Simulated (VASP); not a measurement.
A convergence study with VASP on Pd (fcc): one setting is varied, all else stays as given below, so the limit is that of these other settings. Each run relaxes cell and ions from the cell shown.

```yaml
crystal:
  lattice:
    - [0.00000, 1.94500, 1.94500]
    - [1.94500, 0.00000, 1.94500]
    - [1.94500, 1.94500, 0.00000]
  atoms:
    - { symbol: Pd, position: [0.00000, 0.00000, 0.00000] }
```

Calculation: PBE GGA, VASP's PBE PAW potentials (set 64) (plane waves; VASP 6.6.1). The tightest run used: 550 eV cut-off, 21×21×21 Γ-centred mesh, first-order Methfessel-Paxton smearing of 0.10 eV, potentials Pd.

```csv
setting,relaxed volume (Å³/atom),E (eV/atom),irreducible k-points
2×2×2 mesh,24.487,-3.1675,3
3×3×3 mesh,16.387,-4.4374,4
4×4×4 mesh,15.242,-5.3644,8
5×5×5 mesh,15.464,-5.0632,10
6×6×6 mesh,15.162,-5.2212,16
```

Task: These are the cheaper rows. Estimate the results at 21×21×21 mesh, and how far the last row shown lies from them.

Result: 
```tsv
quantity	tightest run	last row shown is off by
relaxed volume (Å³/atom)	15.277	-0.115
E (eV/atom)	-5.2179	-0.0033
```

The compound is Pd in the fcc structure.
